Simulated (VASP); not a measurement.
A cell of MgB₂ (AlB2 type) near equilibrium:

```xyz
3
Lattice="1.5411 -2.6692 0.0000 1.5411 2.6692 0.0000 0.0000 0.0000 3.5031" Properties=species:S:1:pos:R:3 pbc="T T T"
Mg     0.0000     0.0000     0.0000
B      1.5411     0.8897     1.7516
B      1.5411    -0.8897     1.7516
```

The numbers are results of PBE GGA, VASP's PBE PAW potentials (set 64) (plane waves; VASP 6.6.1), not measurements.

```json
[
 {"run": "as it is", "ΔE (meV/atom)": "0.0", "σxx": "-0.27", "σyy": "-0.27", "σzz": "-0.05", "largest shear component, with its sign (GPa)": "0.00", "largest force (eV/Å)": "0.000"},
 {"run": "after one change", "ΔE (meV/atom)": "0.5", "σxx": "-0.27", "σyy": "-0.26", "σzz": "0.00", "largest shear component, with its sign (GPa)": "0.00", "largest force (eV/Å)": "0.119"}
]
```
Stress is in GPa, positive when the cell is compressed.

Q: Which change was made?
(A) uniaxial strain of -1.0 % along z
(B) atom 1 (Mg) moved by -0.025 Å along y
(C) isotropic strain of +4.0 %
(D) atom 3 (B) moved by 0.050 Å along y

A: B, atom 1 (Mg) moved by -0.025 Å along y

The compound is MgB2 in the AlB2 type structure.
